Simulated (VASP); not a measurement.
All values below come from PBE GGA, VASP's PBE PAW potentials (set 64) (plane waves; VASP).

A VASP calculation is set up with these files.

**INCAR**
```
SYSTEM = WSi2
PREC = Accurate
ENCUT = 180
EDIFF = 1E-6
NELM = 100
ALGO = Normal
LREAL = .FALSE.
LASPH = .TRUE.
ISMEAR = 1
SIGMA = 0.1
GGA = PE
LMAXMIX = 6
LWAVE = .FALSE.
LCHARG = .FALSE.
ISIF = 2
```

File KPOINTS:
```
Automatic mesh
0
Gamma
8 8 10
0 0 0
```

File POSCAR:
```
WSi2
1
   -1.5568500000     1.5568500000     3.7975500000
    1.5568500000    -1.5568500000     3.7975500000
    1.5568500000     1.5568500000    -3.7975500000
Si W
2 1
Direct
  0.6682920000   0.6836890000   0.0362950000
  0.3293890000   0.3065050000  -0.0588900000
  0.0023190000   0.0098070000   0.0225950000
```

POTCAR, in this order: Si W_sv (PBE.64 set). Program: vasp_std.

At this cut-off the total energy is not converged, and the stress carries a Pulay error, which pulls relaxed volumes low. Unless said otherwise, spin-orbit coupling is left out, though it shifts the bands of the heavy elements here.

Q: Estimate the energy per atom (σ→0), pressure, largest force, band gap (on the k-mesh).

A: 
* **energy per atom (σ→0)**: -7.920 eV/atom
* **band gap (on the k-mesh)**: none (metal, semimetal or under 0.01 eV)
* **pressure**: 27.77 GPa
* **largest force**: 4.358 eV/Å

OSZICAR:
```
...
DAV:   6    -0.238836850419E+02    0.71821E+00   -0.29920E+00 11834   0.138E+01    0.167E+01
DAV:   7    -0.237740427681E+02    0.10964E+00   -0.17445E-01 11484   0.275E+00    0.523E+00
DAV:   8    -0.237621340812E+02    0.11909E-01   -0.24922E-02 12870   0.130E+00    0.364E-01
DAV:   9    -0.237614789722E+02    0.65511E-03   -0.14471E-03 11239   0.302E-01    0.179E-01
DAV:  10    -0.237614268961E+02    0.52076E-04   -0.25956E-04 12695   0.134E-01    0.522E-02
DAV:  11    -0.237614270934E+02   -0.19725E-06   -0.22370E-05 11281   0.379E-02    0.139E-02
DAV:  12    -0.237614277629E+02   -0.66956E-06   -0.98788E-07  7023   0.882E-03
   1 F= -.23761428E+02 E0= -.23761405E+02  d E =-.671176E-04
```

The structure is a typed WSi2 crystal. The cell was not relaxed at this level, atoms are displaced from their ideal sites. The run is one of a series of settings (ENCUT = 180 eV against 300 eV in the base run, and the lattice scaled by 0.97, so that the pressure comes largely from compression), some of them coarse on purpose.
